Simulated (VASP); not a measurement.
Level of theory: HSE06 screened hybrid, VASP's PBE PAW potentials (set 64) (plane waves; VASP).

VASP input:

### INCAR
```
AEXX = 0.25
ALGO = Normal
EDIFF = 1E-5
ENCUT = 400
GGA = PE
HFSCREEN = 0.2
ISIF = 0
ISMEAR = 0
ISPIN = 2
ISYM = 0
LASPH = .TRUE.
LCHARG = .FALSE.
LHFCALC = .TRUE.
LMAXMIX = 4
LORBIT = 10
LREAL = Auto
LWAVE = .FALSE.
MAGMOM = 72*0.0139
NELM = 50
NELMIN = 4
NUPDOWN = 1
PREC = Normal
PRECFOCK = Fast
SIGMA = 0.05
SYSTEM = InZn35O36
```

File KPOINTS:
```
Automatic mesh
0
Gamma
  1 1 1
0 0 0
```

### POSCAR
```
InZn35O36
9.8646430
  0.4999999186  -0.8660254006   0.0000000000
  0.4999999186   0.8660254006   0.0000000000
  0.0000000000   0.0000000000   1.0730013680
Zn O In
35 36 1
direct
  0.2218621415   0.1103984785   0.2505212805
  0.1100931676   0.2198530397   0.0003497383
  0.2220265800   0.1106544421   0.7508690482
  0.1059080330   0.2157283241   0.5016702683
  0.2174522145   0.4420570744   0.2429998463
  0.1100287359   0.5569128255   0.0003298806
  0.2163814332   0.4416064161   0.7566948902
  0.1058220913   0.5567071575   0.5016712238
  0.2219614088   0.7781042628   0.2505232901
  0.1111918009   0.8889047367   0.0010449198
  0.2221161842   0.7780942147   0.7508893866
  0.1110825461   0.8887440324   0.5007064549
  0.5561859346   0.1114109937   0.2494978863
  0.4432221614   0.2199554645   0.0004150893
  0.5559020850   0.1112619322   0.7510008663
  0.4429968455   0.2159819489   0.5017393517
  0.5576744252   0.4421160608   0.2432877060
  0.4444290428   0.5556068193   0.0030037399
  0.5584096331   0.4416121503   0.7565329316
  0.5578688474   0.7822018681   0.2433867983
  0.4432849464   0.8899407751   0.0004880877
  0.5584745237   0.7834549358   0.7565079273
  0.4430627166   0.8936177386   0.5017735287
  0.8885235673   0.1113201926   0.2495540083
  0.7778586159   0.2222766996   0.0002422618
  0.8887900364   0.1112245570   0.7509539310
  0.7776674252   0.2220557304   0.5011874621
  0.8885084277   0.4439064377   0.2494777526
  0.7800368102   0.5568107043   0.0004292835
  0.8887308971   0.4442529508   0.7508647510
  0.7834243201   0.5567987849   0.5017501519
  0.8896783624   0.7781811656   0.2505168869
  0.7801072150   0.8899380074   0.0004557991
  0.8894874392   0.7780773149   0.7510383490
  0.7836430036   0.8932641013   0.5018772853
  0.2224013177   0.1115866825   0.4403128865
  0.1103190585   0.2202687569   0.1894492888
  0.2220460827   0.1106289284   0.9394493084
  0.1117833661   0.2230570690   0.6901605883
  0.2099472873   0.4382301228   0.4354448749
  0.1103116776   0.5567002704   0.1894200011
  0.2221034843   0.4443933548   0.9442244670
  0.1117097649   0.5554721326   0.6901677374
  0.2224169897   0.7773287662   0.4403264112
  0.1111938871   0.8888981692   0.1904131855
  0.2221186231   0.7780743326   0.9395150314
  0.1111780537   0.8889156135   0.6895777852
  0.5567665554   0.1117079997   0.4388692142
  0.4432410355   0.2203538740   0.1894983472
  0.5558412733   0.1112683978   0.9395454701
  0.4447049780   0.2230034940   0.6902313184
  0.5608403216   0.4386923351   0.4357340695
  0.4442805151   0.5554726127   0.1955499200
  0.5555566280   0.4444470430   0.9441173516
  0.4442530325   0.5554822921   0.6996645690
  0.5610151624   0.7888815799   0.4357299633
  0.4433916119   0.8895517466   0.1895565568
  0.5556408440   0.7778103760   0.9441040684
  0.4447554556   0.8883889124   0.6902572571
  0.8878906022   0.1113577450   0.4389016108
  0.7778345996   0.2222849972   0.1894981930
  0.8888134633   0.1112194572   0.9394537790
  0.7778496416   0.2222611071   0.6900656197
  0.8877550601   0.4429667926   0.4388570658
  0.7794728661   0.5567313140   0.1895311448
  0.8887422974   0.4442465510   0.9393991664
  0.7769593481   0.5554904457   0.6902558446
  0.8883257615   0.7774102467   0.4403226909
  0.7796004419   0.8895419474   0.1895254559
  0.8894345245   0.7780330738   0.9396164588
  0.7770875539   0.8882653797   0.6903130366
  0.4434952148   0.5551477427   0.4993401989
```

POTCAR, in this order: Zn O In (PBE.64 set). Program: vasp_gam. Read from the step before: WAVECAR.

What VASP printed:

File OUTCAR:
```
 ion  position               nearest neighbor table
   1  0.222  0.110  0.251-  45 2.00  49 2.00  37 2.00  36 2.01
   2  0.110  0.220  0.000-  38 2.00  62 2.00  37 2.00  42 2.01
   3  0.222  0.111  0.751-  38 2.00  47 2.00  39 2.01  51 2.01
   4  0.106  0.216  0.502-  60 1.98  36 1.99  39 2.00  40 2.03  72 3.34
   5  0.217  0.442  0.243-  37 1.98  41 1.98  53 2.00  40 2.04  72 3.33
   6  0.110  0.557  0.000-  46 2.00  66 2.00  41 2.00  42 2.01
   7  0.216  0.442  0.757-  42 1.99  43 2.00  39 2.00  55 2.04  72 3.34
   8  0.106  0.557  0.502-  64 1.98  44 1.99  43 2.00  40 2.03  72 3.34
   9  0.222  0.778  0.251-  45 2.00  57 2.00  41 2.00  44 2.01
  10  0.111  0.889  0.001-  70 2.00  38 2.00  46 2.00  45 2.00
  11  0.222  0.778  0.751-  46 2.00  47 2.00  59 2.01  43 2.01
  12  0.111  0.889  0.501-  47 2.00  44 2.01  68 2.01  36 2.01
  13  0.556  0.111  0.249-  61 2.00  57 2.00  49 2.00  48 2.00
  14  0.443  0.220  0.000-  38 2.00  50 2.00  49 2.00  54 2.01
  15  0.556  0.111  0.751-  50 2.00  63 2.00  59 2.01  51 2.01
  16  0.443  0.216  0.502-  48 1.98  36 1.99  51 2.00  52 2.03  72 3.34
  17  0.558  0.442  0.243-  49 1.98  65 1.98  53 2.00  52 2.04  72 3.33
  18  0.444  0.556  0.003-  58 2.00  42 2.00  54 2.00  53 2.04
  19  0.558  0.442  0.757-  54 1.99  67 2.00  51 2.00  55 2.04  72 3.35
  20  0.558  0.782  0.243-  69 1.98  57 1.98  53 2.00  56 2.04  72 3.33
  21  0.443  0.890  0.000-  46 2.00  50 2.00  57 2.00  58 2.01
  22  0.558  0.783  0.757-  58 1.99  71 2.00  59 2.00  55 2.04  72 3.35
  23  0.443  0.894  0.502-  48 1.98  44 1.99  59 2.00  56 2.03  72 3.34
  24  0.889  0.111  0.250-  61 2.00  69 2.00  37 2.00  60 2.00
...
```

OSZICAR:
```
       N       E                     dE             d eps       ncg     rms          rms(c)
DAV:   1    -0.410652699962E+03   -0.41065E+03   -0.23414E+01  1872   0.435E+01    0.102E+01
DAV:   2    -0.410518063267E+03    0.13464E+00   -0.11809E+01  1899   0.143E+01    0.393E+00
DAV:   3    -0.410550744269E+03   -0.32681E-01   -0.93216E-01  2073   0.422E+00    0.234E+00
DAV:   4    -0.410554442723E+03   -0.36985E-02   -0.15379E-01  1740   0.926E-01    0.129E+00
DAV:   5    -0.410549599577E+03    0.48431E-02   -0.54844E-03  1974   0.361E-01    0.753E-01
DAV:   6    -0.410547518913E+03    0.20807E-02   -0.14331E-03  1992   0.147E-01    0.441E-01
DAV:   7    -0.410546982503E+03    0.53641E-03   -0.10424E-03  1794   0.736E-02    0.260E-01
DAV:   8    -0.410546784977E+03    0.19753E-03   -0.11403E-04  1542   0.347E-02    0.150E-01
DAV:   9    -0.410546717314E+03    0.67664E-04   -0.81728E-05  1686   0.230E-02    0.862E-02
DAV:  10    -0.410546692246E+03    0.25068E-04   -0.11775E-05  1047   0.183E-02    0.514E-02
DAV:  11    -0.410546682386E+03    0.98603E-05   -0.14711E-05   876   0.107E-02
   1 F= -.41054668E+03 E0= -.41054668E+03  d E =-.184118E-13  mag=     1.0000
```

File OUTCAR:
```
------------------------ aborting loop because EDIFF is reached ----------------------------------------
  volume of cell :      892.02
      direct lattice vectors                 reciprocal lattice vectors
     4.932320697 -8.543031406  0.000000000     0.101372159 -0.058527234  0.000000000
     4.932320697  8.543031406  0.000000000     0.101372159  0.058527234  0.000000000
     0.000000000  0.000000000 10.584775434     0.000000000  0.000000000  0.094475316
  FREE ENERGIE OF THE ION-ELECTRON SYSTEM (eV)
  ---------------------------------------------------
  free  energy   TOTEN  =      -410.5466823858 eV

  energy  without entropy=     -410.5466823858  energy(sigma->0) =     -410.54668239

  exchange ACFDT corr.  =         0.00000000  see jH, gK, PRB 81, 115126

 total charge

# of ion       s       p       d       tot
------------------------------------------
    1        0.414   0.450   9.925  10.788
    2        0.415   0.452   9.925  10.792
    3        0.414   0.448   9.923  10.785
    4        0.419   0.454   9.925  10.797
    5        0.417   0.453   9.926  10.796
    6        0.415   0.452   9.925  10.792
    7        0.417   0.448   9.922  10.787
    8        0.418   0.454   9.924  10.797
    9        0.413   0.450   9.924  10.788
   10        0.413   0.448   9.923  10.785
   11        0.414   0.448   9.923  10.785
   12        0.415   0.447   9.922  10.785
   13        0.414   0.451   9.925  10.790
   14        0.415   0.452   9.925  10.791
   15        0.415   0.448   9.923  10.785
   16        0.418   0.454   9.924  10.797
   17        0.417   0.453   9.925  10.795
   18        0.412   0.442   9.921  10.776
   19        0.417   0.448   9.922  10.787
   20        0.417   0.453   9.926  10.795
   21        0.415   0.452   9.925  10.791
   22        0.417   0.448   9.922  10.787
   23        0.418   0.454   9.924  10.796
   24        0.414   0.451   9.925  10.791
   25        0.413   0.448   9.924  10.785
   26        0.415   0.448   9.923  10.785
   27        0.414   0.451   9.925  10.791
   28        0.414   0.451   9.925  10.791
   29        0.415   0.452   9.925  10.791
   30        0.415   0.448   9.923  10.785
   31        0.418   0.454   9.924  10.796
   32        0.413   0.450   9.925  10.788
   33        0.415   0.452   9.925  10.791
   34        0.414   0.448   9.923  10.785
   35        0.418   0.454   9.924  10.797
   36        1.577   3.492   0.000   5.069
   37        1.575   3.500   0.000   5.075
   38        1.575   3.497   0.000   5.072
   39        1.576   3.492   0.000   5.068
   40        1.585   3.475   0.000   5.060
   41        1.575   3.500   0.000   5.075
   42        1.576   3.495   0.000   5.071
   43        1.576   3.492   0.000   5.068
   44        1.577   3.492   0.000   5.069
   45        1.575   3.497   0.000   5.072
   46        1.575   3.497   0.000   5.072
   47        1.576   3.494   0.000   5.069
   48        1.576   3.502   0.000   5.078
   49        1.575   3.499   0.000   5.075
   50        1.575   3.496   0.000   5.072
   51        1.576   3.492   0.000   5.068
   52        1.585   3.475   0.000   5.060
   53        1.577   3.487   0.000   5.064
   54        1.576   3.495   0.000   5.071
   55        1.586   3.469   0.000   5.054
   56        1.585   3.475   0.000   5.060
   57        1.575   3.499   0.000   5.075
   58        1.576   3.495   0.000   5.071
   59        1.576   3.492   0.000   5.068
   60        1.576   3.502   0.000   5.078
   61        1.575   3.496   0.000   5.071
   62        1.575   3.496   0.000   5.072
   63        1.576   3.493   0.000   5.069
   64        1.576   3.502   0.000   5.078
   65        1.575   3.499   0.000   5.075
   66        1.575   3.496   0.000   5.072
   67        1.576   3.492   0.000   5.068
   68        1.577   3.493   0.000   5.069
   69        1.575   3.500   0.000   5.075
   70        1.575   3.497   0.000   5.072
   71        1.576   3.492   0.000   5.069
   72        1.055   1.456   0.528   3.039
--------------------------------------------------
tot         72.355 142.978 347.869 563.202

 magnetization (x)

# of ion       s       p       d       tot
------------------------------------------
    1        0.008   0.000  -0.001   0.008
    2        0.008   0.000  -0.000   0.008
    3        0.008   0.000  -0.001   0.008
    4        0.010   0.000  -0.001   0.010
    5        0.009   0.000  -0.000   0.009
    6        0.008   0.000  -0.000   0.008
    7        0.010   0.000  -0.001   0.010
    8        0.010   0.000  -0.001   0.010
    9        0.008   0.000  -0.001   0.008
   10        0.008   0.000  -0.000   0.008
   11        0.008   0.000  -0.001   0.008
   12        0.010   0.001  -0.001   0.010
   13        0.008   0.000  -0.001   0.008
...
```
(Selected blocks of OUTCAR.)

### OUTCAR
```
 val. band max:        1.7227165563   @ k =   0.0000   0.0000   0.0000

 cond. band min:       2.0897577970   @ k =   0.0000   0.0000   0.0000


 Fermi energy:         2.0152026496

 spin component 1

 k-point     1 :       0.0000    0.0000    0.0000
  band No.  band energies     occupation
      1     -19.5884      1.00000
      2     -19.2370      1.00000
      3     -19.1590      1.00000
      4     -19.1206      1.00000
      5     -19.1177      1.00000
      6     -19.0697      1.00000
      7     -18.9797      1.00000
      8     -18.9780      1.00000
      9     -18.9464      1.00000
     10     -18.9192      1.00000
     11     -18.8717      1.00000
     12     -18.8702      1.00000
     13     -18.8326      1.00000
     14     -18.7806      1.00000
     15     -18.7792      1.00000
     16     -18.7786      1.00000
     17     -18.7774      1.00000
     18     -18.7658      1.00000
     19     -18.7647      1.00000
     20     -18.7611      1.00000
     21     -18.7502      1.00000
     22     -18.7086      1.00000
     23     -18.6993      1.00000
     24     -18.6981      1.00000
     25     -18.6588      1.00000
     26     -18.6426      1.00000
     27     -18.5992      1.00000
     28     -18.5984      1.00000
     29     -18.5979      1.00000
     30     -18.5915      1.00000
     31     -18.5718      1.00000
     32     -18.5709      1.00000
     33     -18.5645      1.00000
     34     -18.5640      1.00000
     35     -18.5613      1.00000
     36     -18.5367      1.00000
     37      -7.1137      1.00000
     38      -6.8808      1.00000
     39      -6.8561      1.00000
     40      -6.8558      1.00000
     41      -6.8374      1.00000
     42      -6.8370      1.00000
     43      -6.8200      1.00000
     44      -6.8198      1.00000
     45      -6.8178      1.00000
     46      -6.8073      1.00000
     47      -6.8027      1.00000
     48      -6.8025      1.00000
     49      -6.7981      1.00000
...
```

The supercell is sampled at Γ alone, which is coarse: total energies, pressure and levels can be off, energies of defects by several tenths of an eV. Unless said otherwise, spin-orbit coupling is left out, though it shifts the bands of the heavy elements here.

The cell is a supercell with a defect, built from ZnO (wurtzite): In_Zn. The cell's shape comes from a PBE relaxation.
